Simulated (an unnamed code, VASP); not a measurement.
**Mo2N in two plane-wave programs**

Aim: how closely do two programs agree when they are given the same cell, functional and k mesh? Of the first pair: The structure shown is the start of the unnamed-code relaxation below; VASP solves that cell, so the two are compared at the walk's first step.

Main program and level: unnamed code; plane waves, with VASP 6.6.1 beside it; PBE.

### Step 1. The structure

The cell holds 3 atoms: 1 N and 2 Mo. Its edges and angles: a = 2.950 Å, b = 2.950 Å, c = 28.600 Å, α = 90.0°, β = 90.0°, γ = 120.0°. Vacuum lies along c. The height across the vacuum is the one that the program set for its solve, not the one typed.

### Step 2. The unnamed code: relaxation, PBE

The unnamed code runs on its PAW soft_1 files.

The two programs are compared at the cell with which this relaxation starts, whose forces are those of its first step.

The input, input.yaml:

```yaml
crystal:
  lattice:
    - [2.95, 0.0, 0.0]
    - [-1.475, 2.55477, 0.0]
    - [0.0, 0.0, 20.0]
  atoms:
    - { symbol: "N", position: [0.0, 0.0, 0.5] }
    - { symbol: Mo, position: [0.333333, 0.666667, 0.56] }
    - { symbol: Mo, position: [0.666667, 0.333333, 0.44] }
  periodic: [true, true, false]
kpoints:
  mp_grid: { grid: [9, 9, 1] }
hamiltonian:
  xc: pbe
  pseudopotentials: { kind: paw, paw: { folder: soft_1 } }
scf:
  occupations: { method: gaussian, width: 0.1 }
output:
  forces: true
  stress: true
  eigenvalues: true
relax:
  adjacent_minimum: "off"
  f_tol: 0.05
  max_steps: 80
  cell: { stress_2d_tol: 0.02 }
```

Command:

```
dft run input.yaml --threads 4 --pin off --max-ram 16384MiB --backend cpu --events-out ev --progress --plain --runs-dir out
```

Numbers of over 12 decimals in the logs are rounded to 6 here.

Output:

```text
Warning: crystal.periodic: the lattice vector that does not repeat stood 0.000° off the slab's normal, 20.000 Å along it as the deck builds it. The run solves the slab on a vector along the normal, 28.600 Å long, with every atom where it was (on the deck's vector they left 17.60 Å outside them, and the widest stretch free of ions among them is 1.20 Å). A fractional position that the run reports is one of the run's ce [...]
Warning: the atoms were moved onto the symmetric positions of the space group found under crystal.symmetry.tolerance 1.0e-5 (fractional; no operation is sought that the atoms, as they stand in a round, miss by more than twice it, and no atom is moved by as much as it), and the run uses the moved positions. Before a round's move an operation carried an atom to 2.95e-6 Å from where it should land, the largest such dist [...]
[...]
iter 1 solved again at ethr=1.92e-7 eV; its pass at ethr=3.10e-3 eV (dr2=6.35e-5 eV) is discarded
SCF iter   1: F=—  HF=-10293.919554 eV  |F-HF|=—  |Δ(HF+E_count)|=         —  Δρ=1.27e-4  dr2=4.29e-6  ethr=1.92e-7  ⟨swp⟩=7.5  Hψ=3450  notcnv=0
preconditioner: auto → LDOS  [insulator: Δε(μ)=0.190 eV  Ē_g=6.632 eV  σ=0.100 eV  W_gap=0.59  n_scr=18 (ndim 8)  ℏωp=11.1 eV  f_vac=0.736  D(μ)=1.11/eV (n_scr^D=8)  ε∞_Penn≈3.8  β→1.0]
SCF iter   2: F=—  HF=-10293.919500 eV  |F-HF|=—  |Δ(HF+E_count)|=   5.39e-5  Δρ=3.59e-5  dr2=2.39e-6  ethr=1.30e-8  ⟨swp⟩=3.1  Hψ=555  notcnv=0
SCF iter   3: F=—  HF=-10293.919655 eV  |F-HF|=—  |Δ(HF+E_count)|=   1.55e-4  Δρ=1.99e-5  dr2=9.38e-7  ethr=7.24e-9  ⟨swp⟩=3.2  Hψ=461  notcnv=0
SCF iter   4: F=—  HF=-10293.919655 eV  |F-HF|=—  |Δ(HF+E_count)|=   1.00e-8  Δρ=7.46e-6  dr2=1.11e-7  ethr=2.84e-9  ⟨swp⟩=2.8  Hψ=368  notcnv=0
SCF iter   5: F=—  HF=-10293.919655 eV  |F-HF|=—  |Δ(HF+E_count)|=   1.06e-8  Δρ=1.34e-6  dr2=4.69e-9  ethr=3.36e-10  ⟨swp⟩=3.2  Hψ=483  notcnv=0
SCF iter   6: F=—  HF=-10293.919655 eV  |F-HF|=—  |Δ(HF+E_count)|=   6.52e-9  Δρ=2.40e-7  dr2=7.88e-11  ethr=1.42e-11  ⟨swp⟩=3.6  Hψ=559  notcnv=0
SCF iter   7: F=—  HF=-10293.919655 eV  |F-HF|=—  |Δ(HF+E_count)|=  8.77e-10  Δρ=4.34e-8  dr2=3.43e-12  ethr=1.00e-12  ⟨swp⟩=13.1  Hψ=2325  notcnv=0
SCF iter   8: F=-10293.919655 eV  HF=-10293.919655 eV  |F-HF|=3.82e-11  |Δ(HF+E_count)|=  8.00e-11  Δρ=9.77e-9  dr2=3.06e-13  ethr=1.00e-12  ⟨swp⟩=9.0  Hψ=1453  notcnv=0
SCF 8 converged in 8 iterations: F = -10293.919655 eV  dr2 = 3.06e-13
relax step   8: F+E_penalty+E_count = -10293.91965497 eV  Δ(F+E_penalty+E_count) = +2.433e-3 eV  max|allowed force component| = 3.068e-3 eV/Å  Δτ_max = 0.0000 Å  P = -0.067 N/m  Ω = 191.891 Å³  fix = [c, alpha, beta]  reactions: c -0.000 N/m  stress off target by 6.66e-2 N/m on what of the cell is left free  SCF on the basis re-selected at this cell (its energy is not comparable with the rows above)  (8 SCF iters)
[...]
relax step   9: F+E_penalty+E_count = -10293.91967610 eV  Δ(F+E_penalty+E_count) = -2.113e-5 eV  max|allowed force component| = 2.773e-4 eV/Å  Δτ_max = 0.0002 Å  P = +0.006 N/m  Ω = 191.809 Å³  energy of the carried Pulay correction = +1.641e-5 eV  fix = [c, alpha, beta]  reactions: c +0.000 N/m  (4 SCF iters, dr2 threshold 7.21e-9 eV, accepted)
[...]
relax step  10: F+E_penalty+E_count = -10293.91966087 eV  Δ(F+E_penalty+E_count) = +1.524e-5 eV  max|allowed force component| = 2.638e-4 eV/Å  Δτ_max = 0.0000 Å  P = +0.005 N/m  Ω = 191.809 Å³  fix = [c, alpha, beta]  reactions: c +0.000 N/m  stress off target by 5.46e-3 N/m on what of the cell is left free  SCF on the basis re-selected at this cell (its energy is not comparable with the rows above)  (6 SCF iters)
basis re-selected at this cell: Δ(F+E_penalty+E_count) = +1.524e-5 eV, ΔP = -0.000 N/m vs the last step (what re-selecting the basis moved, of the pressure what is left beyond the Pulay correction that the steps carried, after the strain that the cell walked since its last selection, with what the two solves' SCF thresholds leave and, on support functions, any second-order correction that the steps lacked; it is no m [...]
SCF converged after 6 iterations
Free energy (F): -10293.919661 eV
Harris-Foulkes:  -10293.919661 eV  (|F-HF|=1.46e-11)
Internal energy: -10293.914176 eV  (E = F + TS)
E sigma→0 (E₀):  -10293.916918 eV
Entropy (-TS):   -0.005485 eV (-1.828 meV/atom)
Fermi energy:    -5.123059 eV
--- Per-component energies (eV) ---
  E_band       = -928.183132
  E_kinetic    = 971.071378
  E_local      = -83421.341207  (includes V_loc(G=0)·N_el)
  E_nonlocal   = 333.175994
  E_hartree    = 41019.842883
  E_xc         = -409.337902
  E_vxc        = -511.381820  (∫ρ·V_xc dr)
  E_paw        = -6551.638947  (= ΣΔE_a)
  E_vpaw       = -339.394288  (= ΣTr[D̂ρ^β])
  E_aug_tail   = 0.000990  (compensation charges beyond the density's cutoff)
  E_ewald      = 37764.312635
  E_smearing   = -0.005485  (= −TS)
  E_closure    = 0.000000  (closes the sum)
  Σ components = -10293.919661   (vs F -10293.919661, Δ=0.00e0)
--- Forces (eV/Å), atoms counted from 1 ---
  atom   1  N     -0.00000000     0.00000000     0.00000000
  atom   2  Mo     0.00000000     0.00000000    -0.00026377
  atom   3  Mo     0.00000000    -0.00000000     0.00026377
  max |Σ_I F_I| component: 9.25e-18 eV/Å
--- 2D stress c σ (N/m, compression-positive) ---
        0.005455      -0.000000       0.000000
       -0.000000       0.005455      -0.000000
        0.000000      -0.000000       0.000000
  P = ½ c Tr σ = 0.0055 N/m
--- Band table (eV; the first three rows and the last of 12) ---
  k-point 0: bands = ["-66.6960", "-66.6709", "-41.0914", "-40.7790", "-40.0847", "-40.0847", "-40.0752", "-40.0752", "-22.0679", "-12.9272", "-9.6425", "-9.6425", "-9.2841", "-6.3231", "-6.3231", "-6.1086", "-6.0715", "-5.6429", "-4.7152", "-4.7152", "-4.0776"]
  k-point 1: bands = ["-66.6741", "-66.6503", "-41.0593", "-40.7620", "-40.2339", "-40.2185", "-40.1211", "-40.1043", "-21.9473", "-12.6213", "-10.2457", "-9.6395", "-8.9151", "-7.1092", "-6.2846", "-6.0017", "-5.9138", "-5.5712", "-4.8595", "-4.8375", "-3.8493"]
  k-point 2: bands = ["-66.6181", "-66.5982", "-40.9822", "-40.7224", "-40.5961", "-40.5678", "-40.2087", "-40.1809", "-21.6537", "-12.1018", "-11.4487", "-9.7502", "-8.6246", "-7.2260", "-6.7569", "-6.3166", "-5.1060", "-4.7727", "-4.5274", "-4.4908", "-3.7371"]
  k-point 11: bands = ["-66.4759", "-66.4759", "-40.9874", "-40.9078", "-40.9078", "-40.9046", "-40.6637", "-40.6637", "-20.9240", "-12.3498", "-12.3498", "-11.6858", "-6.7592", "-6.6760", "-6.6760", "-6.4371", "-4.4447", "-4.4447", "-3.1792", "-3.1792", "-2.4855"]
--- Relaxed structure (8 steps of the walk, 8 accepted, 2 SCFs on fresh bases) ---
  F+E_penalty+E_count = -10293.91966087 eV   max|allowed force component| = 2.638e-4 eV/Å   (the final SCF, on the basis selected at the relaxed cell)
  cell:  # Å, volume = 191.8095 Å³
    - [2.782830, 0, 0]
    - [-1.391415, 2.410002, 0]
    - [0, 0, 28.6]
  atoms:
    - { symbol: N, position: [0, 0, 0.349650] }
    - { symbol: Mo, position: [0.333333, 0.666667, 0.399139] }
    - { symbol: Mo, position: [0.666667, 0.333333, 0.300162] }
```

The job ended after 13 s (4 threads of Arm Neoverse V1, shared host; peak memory 0.44 GiB).

### Step 3. VASP: single point, PBE, start cell, pair 1

The same cell, functional, mesh and smearing now go to VASP, with its own data sets.

Lines of VASP's logs that name or quote its potential files are left out.

The input, INCAR:

```
SYSTEM = Mo2N
PREC = Accurate
ENCUT = 520
EDIFF = 1E-06
NELM = 120
ISMEAR = 0
SIGMA = 0.1
LREAL = .FALSE.
ALGO = Normal
GGA = PE
NBANDS = 22
LASPH = .TRUE.
LORBIT = 11
LWAVE = .FALSE.
LCHARG = .FALSE.
ISIF = 2
LDIPOL = .TRUE.
IDIPOL = 3
DIPOL = 0.5 0.5 0.35
LVHAR = .TRUE.
GGA_COMPAT = .FALSE.
NELMDL = -8
KPAR = 2
```

The input, POSCAR:

```
Mo2N
1.0
    2.9499970000      0.0000000000      0.0000000000
   -1.4749990000      2.5547720000      0.0000000000
    0.0000000000      0.0000000000     28.6000000000
N Mo
1 2
Direct
    0.0000000000      0.0000000000      0.3496503497
    0.3333333333      0.6666666667      0.3916083916
    0.6666666667      0.3333333333      0.3076923078
```

The input, KPOINTS:

```
Automatic mesh
0
Gamma
9 9 1
0 0 0
```

PAW data sets: N and Mo_sv (PBE family, release 64).

Command:

```
mpirun -np 2 vasp_std
```

Output:

```text
[banner, memory and clock lines left out]
running    2 mpi-ranks, on    1 nodes
 distrk:  each k-point on    1 cores,    2 groups
 distr:  one band on    1 cores,    1 groups

 POSCAR found type information on POSCAR N Mo
 POSCAR found :  2 types and       3 ions
 LDA part: xc-table for (Slater+PW92), standard interpolation
 POSCAR, INCAR and KPOINTS ok, starting setup
 FFT: planning ... GRIDC
 FFT: planning ... GRID_SOFT
 FFT: planning ... GRID
 WAVECAR not read
 entering main loop
       N       E                     dE             d eps       ncg     rms          rms(c)
DAV:   1     0.281895252669E+03    0.28190E+03   -0.18588E+04   712   0.118E+03
DAV:   2    -0.112264101764E+02   -0.29312E+03   -0.28427E+03   670   0.333E+02
DAV:   3    -0.309147686029E+02   -0.19688E+02   -0.18552E+02   656   0.744E+01
DAV:   4    -0.317193398188E+02   -0.80457E+00   -0.76407E+00   666   0.133E+01
DAV:   5    -0.317524485946E+02   -0.33109E-01   -0.32820E-01   654   0.223E+00
DAV:   6    -0.317537231174E+02   -0.12745E-02   -0.12731E-02   708   0.372E-01
DAV:   7    -0.317537806543E+02   -0.57537E-04   -0.57536E-04   678   0.451E-02
DAV:   8    -0.317537808748E+02   -0.22045E-06   -0.22048E-06   506   0.460E-03    0.317E+01
DAV:   9    -0.283675906727E+02    0.33862E+01   -0.25711E+01   600   0.337E+01    0.936E+00
DAV:  10    -0.279721076159E+02    0.39548E+00   -0.36790E+00   600   0.119E+01    0.753E+00
DAV:  11    -0.278297463976E+02    0.14236E+00   -0.65689E-01   602   0.587E+00    0.449E-01
DAV:  12    -0.278292097726E+02    0.53662E-03   -0.28906E-02   564   0.137E+00    0.244E-01
DAV:  13    -0.278287594380E+02    0.45033E-03   -0.21613E-03   664   0.396E-01    0.930E-02
DAV:  14    -0.278286106403E+02    0.14880E-03   -0.50516E-04   630   0.144E-01    0.358E-02
[...]
DAV:  18    -0.278287447880E+02   -0.52623E-04   -0.12693E-05   578   0.151E-02    0.478E-03
DAV:  19    -0.278287842983E+02   -0.39510E-04   -0.38961E-06   474   0.828E-03    0.227E-03
DAV:  20    -0.278288123116E+02   -0.28013E-04   -0.88505E-07   390   0.415E-03    0.101E-03
DAV:  21    -0.278288272737E+02   -0.14962E-04   -0.61861E-07   352   0.207E-03    0.751E-04
DAV:  22    -0.278288386579E+02   -0.11384E-04   -0.58362E-07   360   0.207E-03    0.461E-04
DAV:  23    -0.278288438481E+02   -0.51902E-05   -0.15175E-07   338   0.993E-04    0.181E-04
DAV:  24    -0.278288469455E+02   -0.30973E-05   -0.11696E-07   338   0.580E-04    0.167E-04
DAV:  25    -0.278288476774E+02   -0.73193E-06   -0.16668E-08   276   0.452E-04
   1 F= -.27828848E+02 E0= -.27822752E+02  d E =-.121918E-01
```

Parts of OUTCAR (step 3):

```text
ion  position               nearest neighbor table
   1  0.000  0.000  0.350-   2 2.08   3 2.08   3 2.08   2 2.08   2 2.08   3 2.08
   2  0.333  0.667  0.392-   1 2.08   1 2.08   1 2.08   3 2.94   3 2.94   3 2.94
   3  0.667  0.333  0.308-   1 2.08   1 2.08   1 2.08   2 2.94   2 2.94   2 2.94

  LATTYP: Found a hexagonal cell.
 ALAT       =     2.9499970000
 C/A-ratio  =     9.6949251135

 Subroutine GETGRP returns: Found 12 space group operations
 (whereof  6 operations were pure point group operations)

The static configuration has the point symmetry C_3v.
 The point group associated with its full space group is D_3d.

 Found     12 irreducible k-points:

   k-points           NKPTS =     12   k-points in BZ     NKDIM =     12   number of bands    NBANDS=     22

   dimension x,y,z NGX =    24 NGY =   24 NGZ =  216
   dimension x,y,z NGXF=    48 NGYF=   48 NGZF=  432

   ENCUT  =  520.0 eV  38.22 Ry    6.18 a.u.   5.49  5.49 53.18*2*pi/ulx,y,z

   NELECT =      33.0000    total number of electrons

 k-points in reciprocal lattice and weights: Automatic mesh
   0.00000000  0.00000000  0.00000000       0.012
   0.11111111  0.00000000  0.00000000       0.074
   0.22222222  0.00000000  0.00000000       0.074
   0.33333333  0.00000000  0.00000000       0.074
   0.44444444  0.00000000  0.00000000       0.074
   0.11111111  0.11111111  0.00000000       0.074
   0.22222222  0.11111111  0.00000000       0.148
   0.33333333  0.11111111  0.00000000       0.148
   0.44444444  0.11111111  0.00000000       0.074
   0.22222222  0.22222222  0.00000000       0.074
   0.33333333  0.22222222  0.00000000       0.148
   0.33333333  0.33333333  0.00000000       0.025

 dipolmoment           0.000000      0.000000      0.000000 electrons x Angstroem

 average (electrostatic) potential at core
       1 -73.2511       2 -84.2088       3 -84.2088

 E-fermi :  -1.9215

 k-point     1 :       0.0000    0.0000    0.0000
  band No.  band energies     occupation
    ...
     15      -3.4653      2.00000
     16      -3.1292      2.00000
     17      -2.6857      2.00000
     18      -1.8884      0.63951
     19      -1.8884      0.63950
     20      -1.2075      0.00000
     21      -1.2075      0.00000
     22      -1.1816      0.00000

 k-point     2 :       0.1111    0.0000    0.0000
  band No.  band energies     occupation
    ...
     15      -3.2440      2.00000
     16      -3.1772      2.00000
     17      -2.7966      2.00000
     18      -2.0376      1.89922
     19      -1.9200      0.98299
     20      -1.2847      0.00000
     21      -0.8663      0.00000
     22       0.0850      0.00000

 k-point     3 :       0.2222    0.0000    0.0000
  band No.  band energies     occupation
    ...
     13      -5.2207      2.00000
     14      -3.8767      2.00000
     15      -3.7384      2.00000
     16      -2.4728      2.00000
     17      -2.4618      2.00000
     18      -1.7107      0.00286
     19      -1.4816      0.00000
     20      -1.0386      0.00000
     21      -0.5237      0.00000
     22       1.3423      0.00000

  Total       -1.1767310     -1.1767307      2.0903705      0.0000002      0.0000000      0.0000000
  in kB       -8.7467762     -8.7467739     15.5379634      0.0000017      0.0000000      0.0000000
  external PRESSURE =      -0.6518622 kB  Pullay stress =       0.0000000 kB

  energy-cutoff  :      520.00
  volume of cell :      215.55
      direct lattice vectors                 reciprocal lattice vectors
     2.949997000  0.000000000  0.000000000     0.338983396  0.195712247  0.000000000
    -1.474999000  2.554772000  0.000000000     0.000000000  0.391424362  0.000000000
     0.000000000  0.000000000 28.600000000     0.000000000  0.000000000  0.034965035

 POSITION                                       TOTAL-FORCE (eV/Angst)
 -----------------------------------------------------------------------------------
      0.00000      0.00000     10.00000         0.000000     -0.000000     -0.000000
     -0.00000      1.70318     11.20000        -0.000000      0.000000      0.882878
      1.47500      0.85159      8.80000         0.000000      0.000000     -0.882878
 -----------------------------------------------------------------------------------
    total drift:                               -0.000000     -0.000000     -0.000019

  FREE ENERGIE OF THE ION-ELECTRON SYSTEM (eV)
  ---------------------------------------------------
  free  energy   TOTEN  =       -27.8288476774 eV

  energy  without entropy=      -27.8166558779  energy(sigma->0) =      -27.82275178

 vacuum level on the upper side and lower side of the slab         3.073         3.073

 total charge
# of ion       s       p       d       tot
------------------------------------------
    1        1.258   2.488   0.000   3.746
    2        2.283   6.186   3.946  12.414
    3        2.283   6.186   3.946  12.414
--------------------------------------------------
tot          5.823  14.859   7.891  28.574

[... 3 further parts left out ...]
```

The run ends at a pressure of -0.07 GPa, with forces up to 0.88 eV/Å.

### Step 4. Differences

Known differences besides the potentials themselves: the unnamed code cuts the interaction across the vacuum, VASP repeats the sheet with a dipole correction (LDIPOL); the unnamed code takes its cutoff from its data sets, VASP runs at 520 eV. Total energies have different zeros and are not compared.

Forces (eV/Å; atoms numbered as in POSCAR):

```csv
atom,"unnamed code x, y, z","VASP x, y, z"
N1,"0.000, 0.000, 0.000","0.000, 0.000, 0.000"
Mo2,"0.000, 0.000, 0.834","0.000, 0.000, 0.883"
Mo3,"0.000, 0.000, -0.834","0.000, 0.000, -0.883"
```

The forces differ by 23 meV/Å r.m.s., which is 5.6 % of the r.m.s. force of 0.416 eV/Å (both taken over all components). Where the cell holds vacuum, a pressure given here is an average over it and none of the material.

### Step 5. The unnamed code: relaxation, PBE

This run makes the geometry at which the two programs are then compared.

The structure compared here is the end of the unnamed-code relaxation.

This is the run of step 2 again, met here at its other cell.

### Step 6. VASP: single point, PBE, relaxed cell, pair 2

The same cell, functional, mesh and smearing now go to VASP, with its own data sets.

INCAR is that of step 3.

The input, POSCAR:

```
Mo2N
1.0
    2.7828302061      0.0000000000      0.0000000000
   -1.3914151030      2.4100016529      0.0000000000
    0.0000000000      0.0000000000     28.6000000000
N Mo
1 2
Direct
    0.0000000000      0.0000000000      0.3496503497
    0.3333333333      0.6666666667      0.3991389798
    0.6666666667      0.3333333333      0.3001617196
```

KPOINTS is that of step 3.

Command:

```
mpirun -np 2 vasp_std
```

Output:

```text
[... set-up lines as in an earlier step ...]
 entering main loop
       N       E                     dE             d eps       ncg     rms          rms(c)
DAV:   1     0.263206304869E+03    0.26321E+03   -0.19273E+04   728   0.121E+03
DAV:   2    -0.169216485671E+02   -0.28013E+03   -0.27141E+03   678   0.337E+02
DAV:   3    -0.313109538425E+02   -0.14389E+02   -0.13753E+02   696   0.676E+01
DAV:   4    -0.317549973851E+02   -0.44404E+00   -0.43318E+00   658   0.105E+01
[...]
DAV:  23    -0.280607566611E+02   -0.46719E-05   -0.15914E-07   346   0.167E-03    0.323E-04
DAV:  24    -0.280607601365E+02   -0.34754E-05   -0.14382E-07   352   0.878E-04    0.166E-04
DAV:  25    -0.280607610183E+02   -0.88183E-06   -0.35429E-08   312   0.546E-04
   1 F= -.28060761E+02 E0= -.28058051E+02  d E =-.541918E-02
```

From OUTCAR (step 6):

```text
  Total        0.1278363      0.1278363      0.0914099      0.0000000     -0.0000000     -0.0000000
  in kB        1.0678116      1.0678116      0.7635436      0.0000000     -0.0000000     -0.0000000
  external PRESSURE =       0.9663889 kB  Pullay stress =       0.0000000 kB

 POSITION                                       TOTAL-FORCE (eV/Angst)
 -----------------------------------------------------------------------------------
      0.00000      0.00000     10.00000        -0.000000      0.000000      0.000000
     -0.00000      1.60667     11.41537        -0.000000     -0.000000      0.042568
      1.39142      0.80333      8.58463         0.000000      0.000000     -0.042568
 -----------------------------------------------------------------------------------
    total drift:                                0.000000      0.000000     -0.000012

  FREE ENERGIE OF THE ION-ELECTRON SYSTEM (eV)
  ---------------------------------------------------
  free  energy   TOTEN  =       -28.0607610183 eV

  energy  without entropy=      -28.0553418391  energy(sigma->0) =      -28.05805143

[... 1 part as in an earlier step ...]

[... 2 further parts left out ...]
[key lines of the parts left out:]
E-fermi :  -1.6927
```

The run ends at a pressure of 0.10 GPa, with forces up to 0.043 eV/Å.

### Step 7. Side by side

Forces (eV/Å; atoms numbered as in POSCAR):

```csv
atom,"unnamed code x, y, z","VASP x, y, z"
N1,"0.000, 0.000, 0.000","0.000, 0.000, 0.000"
Mo2,"0.000, 0.000, 0.000","0.000, 0.000, 0.043"
Mo3,"0.000, 0.000, 0.000","0.000, 0.000, -0.043"
```

The forces differ by 20 meV/Å r.m.s., where the r.m.s. force is 0.000 eV/Å in the unnamed code and 0.020 eV/Å in VASP: the atoms lie near their places of rest in the unnamed code, so a percentage would say little (all taken over all components). Where the cell holds vacuum, a pressure given here is an average over it and none of the material.

(Continued in part 2 of 2.)

[Lines on the potential files, build, host, timing and source positions are cut from VASP's logs without a mark.]

[Logs are printed without paths, hosts, clocks, repeated set-up lines and the standing remarks that a program may print on its own settings, such as how far it seeks lower states.]

[Hosts, paths, dates, database ids (printed as entryN), source tags and the programs' standing remarks are cut or masked in the printed files.]

[VASP runs that did not converge can be left out without a line of their own.]
